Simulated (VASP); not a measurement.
These are PBE GGA, VASP's PBE PAW potentials (set 64) (plane waves; VASP 6.6.1) values and carry that method's errors.

Input for VASP

INCAR:
```
ALGO = Normal
EDIFF = 1E-6
ENCUT = 400
GGA = PE
ISIF = 2
ISMEAR = 1
LASPH = .FALSE.
LCHARG = .FALSE.
LMAXMIX = 4
LREAL = .FALSE.
LWAVE = .FALSE.
NELM = 100
PREC = Accurate
SIGMA = 0.1
SYSTEM = Pd
```

**POSCAR**
```
Pd
1
    0.0000000000     1.9198850000     1.9338420000
    1.9153160000     0.0000000000     1.9338420000
    1.9153160000     1.9198850000     0.0000000000
Pd
1
Direct
  0.0000000000   0.0000000000   0.0000000000
```

**KPOINTS**
```
Automatic mesh
0
Gamma
15 15 15
0 0 0
```

POTCAR, in this order: Pd (PBE.64 set). Program: vasp_std.

Output of the run:

**OSZICAR**
```
       N       E                     dE             d eps       ncg     rms          rms(c)
DAV:   1     0.302649262470E+02    0.30265E+02   -0.45719E+03  9416   0.833E+02
DAV:   2    -0.516500094309E+01   -0.35430E+02   -0.34202E+02  9756   0.170E+02
DAV:   3    -0.546211287592E+01   -0.29711E+00   -0.29538E+00 10734   0.178E+01
DAV:   4    -0.546348514648E+01   -0.13723E-02   -0.13722E-02 10355   0.113E+00
DAV:   5    -0.546350104854E+01   -0.15902E-04   -0.15902E-04 10885   0.104E-01    0.861E+00
DAV:   6    -0.519506083011E+01    0.26844E+00   -0.11481E+00  9438   0.102E+01    0.424E+00
DAV:   7    -0.518000202456E+01    0.15059E-01   -0.16676E-02 10519   0.114E+00    0.211E+00
DAV:   8    -0.517559736784E+01    0.44047E-02   -0.12552E-03 10191   0.307E-01    0.801E-02
DAV:   9    -0.517559654482E+01    0.82302E-06   -0.89746E-06 11366   0.339E-02
   1 F= -.51755965E+01 E0= -.51758708E+01  d E =0.822873E-03
```

OUTCAR:
```
------------------------ aborting loop because EDIFF is reached ----------------------------------------
  FORCE on cell =-STRESS in cart. coord.  units (eV):
  Direction    XX          YY          ZZ          XY          YZ          ZX
  --------------------------------------------------------------------------------------
  Total        1.2765713      1.2624710      1.2085048      0.0000000      0.0000000      0.0000000
  in kB      143.8099760    142.2215362    136.1420591      0.0000000      0.0000000      0.0000000
  external PRESSURE =     140.7245238 kB  Pullay stress =       0.0000000 kB
  volume of cell :       14.22
      direct lattice vectors                 reciprocal lattice vectors
     0.000000000  1.919885000  1.933842000    -0.261053529  0.260432265  0.258552664
     1.915316000  0.000000000  1.933842000     0.261053529 -0.260432265  0.258552664
     1.915316000  1.919885000  0.000000000     0.261053529  0.260432265 -0.258552664
 POSITION                                       TOTAL-FORCE (eV/Angst)
 -----------------------------------------------------------------------------------
      0.00000      0.00000      0.00000         0.000000      0.000000     -0.000000
 -----------------------------------------------------------------------------------
    total drift:                                0.000000     -0.000000      0.000000
  FREE ENERGIE OF THE ION-ELECTRON SYSTEM (eV)
  ---------------------------------------------------
  free  energy   TOTEN  =        -5.1755965448 eV

  energy  without entropy=       -5.1764194174  energy(sigma->0) =       -5.17587084
```
(Selected blocks of OUTCAR.)

The crystal is fcc Pd with its cell compressed and slightly strained, which makes it face-centred orthorhombic. The cell was not relaxed at this level, hence the large, uneven stress. The run is one of a series of settings (LASPH = .FALSE. against the base run), some of them coarse on purpose.
